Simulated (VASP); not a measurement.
ZrO2 (monoclinic): the mBJ gap over mesh and path against the volume, with shape and ions relaxed at each volume; PBEsol's own equilibrium is at 11.661 Å³/atom. VASP (PAW), 520 eV cut-off, 5×5×5 Γ-centred mesh, Gaussian smearing of 0.050 eV, potentials Zr_sv O. mBJ is a potential without an energy functional, so only the levels count. Fit the value as a straight line in ln V.

```
V (Å³/atom)  mBJ gap over mesh and path (eV)
-----------  -------------------------------
11.311                                 4.664
11.661                                 4.618
12.011                                 4.637
12.361                                 4.642
```

Task: Fit the rows as the text says and predict the value at 10.962.

Result: The slope against ln V is -0.16 eV, but it is no usable deformation potential: the gap falls and then rises again over the rows. The line misses the rows by up to 0.025 and gives 4.653 at 10.962. The run gave 4.818, +0.165 from the line, so a straight line describes this gap neither within the rows nor beyond them.

Left out are failed runs and those whose mesh is unfit for this quantity.

The compound is ZrO2 in the monoclinic structure.
